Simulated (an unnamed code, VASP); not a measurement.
## BaCaTe2 in VASP and in the unnamed code

Contents of POSCAR:

```
BaCaTe2
1.0
    2.3738739044      1.3705567378      7.6196065282
   -2.3738739044      1.3705567378      7.6196065282
    0.0000000000     -2.7411134755      7.6196065282
Ca Ba Te
1 1 2
Direct
    1.0000000000      0.0000000000      0.0000000000
    0.5000000000      0.5000000000      0.5000000000
    0.2586144580      0.2586144580      0.2586144580
    0.7413855420      0.7413855420      0.7413855420
```

The input INCAR.step1:

```
SYSTEM = BaCaTe2
PREC = Accurate
ENCUT = 520
ISMEAR = 0
SIGMA = 0.01
LREAL = .FALSE.
LASPH = .TRUE.
NELM = 100
NBANDS = 24
GGA = PE
ALGO = Normal
EDIFF = 1E-4
LWAVE = .TRUE.
LCHARG = .FALSE.
```

INCAR.step2

```
SYSTEM = BaCaTe2
PREC = Accurate
ENCUT = 520
EDIFF = 1E-7
ISMEAR = 0
SIGMA = 0.01
LREAL = .FALSE.
LASPH = .TRUE.
NELM = 100
ALGO = Normal
ISIF = 2
LWAVE = .FALSE.
LCHARG = .FALSE.
METAGGA = R2SCAN
LMIXTAU = .TRUE.
NBANDS = 24
ISTART = 1
```

File KPOINTS:

```
Automatic mesh
0
G
  6 6 6
  0 0 0
```

Input for the unnamed code:

```yaml
crystal:
  lattice:
    - [2.3738739044, 1.3705567378, 7.6196065282]
    - [-2.3738739044, 1.3705567378, 7.6196065282]
    - [0.0, -2.7411134755, 7.6196065282]
  atoms:
    - { symbol: Ca, position: [1.0, 0.0, 0.0] }
    - { symbol: Ba, position: [0.5, 0.5, 0.5] }
    - { symbol: Te, position: [0.258614458, 0.258614458, 0.258614458] }
    - { symbol: Te, position: [0.741385542, 0.741385542, 0.741385542] }
kpoints:
  mp_grid: { grid: [6, 6, 6] }
  band_path:
    path:
      - [0.0, 0.0, 0.0]
      - [0.5, 0.5, 0.5]
      - [0.8126392321, 0.1873607679, 0.5]
      - [0.5, -0.1873607679, 0.1873607679]
      - [0.5, 0.0, 0.0]
      - [0.3436803839, -0.3436803839, 0.0]
      - [0.6563196161, 0.0, 0.3436803839]
      - [0.5, 0.0, 0.5]
      - [0.0, 0.5, 0.5]
    npoints: 1
hamiltonian:
  xc: r2scan
scf:
  occupations: { method: fixed }
  n_extra_bands: 5
output:
  forces: true
  stress: true
  eigenvalues: true
```

Change from the starting cell: uniaxial_z strain -2.0%.

Alike in both runs: task single point; functional r2SCAN; k mesh 6 × 6 × 6; no spin polarisation.

|  | VASP | unnamed code |
| --- | --- | --- |
| version | VASP 6.6.1 | unnamed code |
| potentials or method | VASP PAW PBE potentials, release 64 (Ca_sv, Ba_sv, Te) | plane waves, PAW |
| plane-wave cutoff (eV) | 520 | 500 |
| occupations | gaussian, width 0.01 eV | fixed |
| valence electrons in the cell | 32 | 52 |

The unnamed code gave:

| Item | Value |
| --- | --- |
| gap on the k mesh at the Fermi level (eV) | 1.75 |
| pressure (GPa) | 0.8 |
| largest component of the traceless stress (GPa) | 0.44 |
| rms of the force components (eV/Å) | 0.000 |

Problem. Which values does VASP return?

Solution. gap on the k mesh at the Fermi level (eV): 1.70; pressure (GPa): 1.1; largest component of the traceless stress (GPa): 0.45; rms of the force components (eV/Å): 0.016.

Atom by atom the forces differ by 0.016 eV/Å (rms over components). The two sets of potentials don't hold the same shells in valence.

Caveats: the PAW data sets were made with another functional, which shifts forces and pressure a little (VASP); spin-orbit coupling is left out, which moves the levels of the heavy elements. A k mesh can miss the band edges.

Run times:

|  | VASP | unnamed code |
| --- | --- | --- |
| wall time | not given | 14 s |
| run on | 1 core | 4 threads |
| processor | Intel Xeon Platinum 8488C (Sapphire Rapids) | not recorded |
| launch command | `mpirun -np 1 vasp_std > vasp.out` | `dft run input.yaml --threads 4 --pin off --max-ram 3686MiB --backend cpu --events-out ev --progress --plain --runs-dir out` |

Each time is that of a single run on a shared host, so it is rough. A run may also have computed things that aren't shown. The unnamed code was a development build.
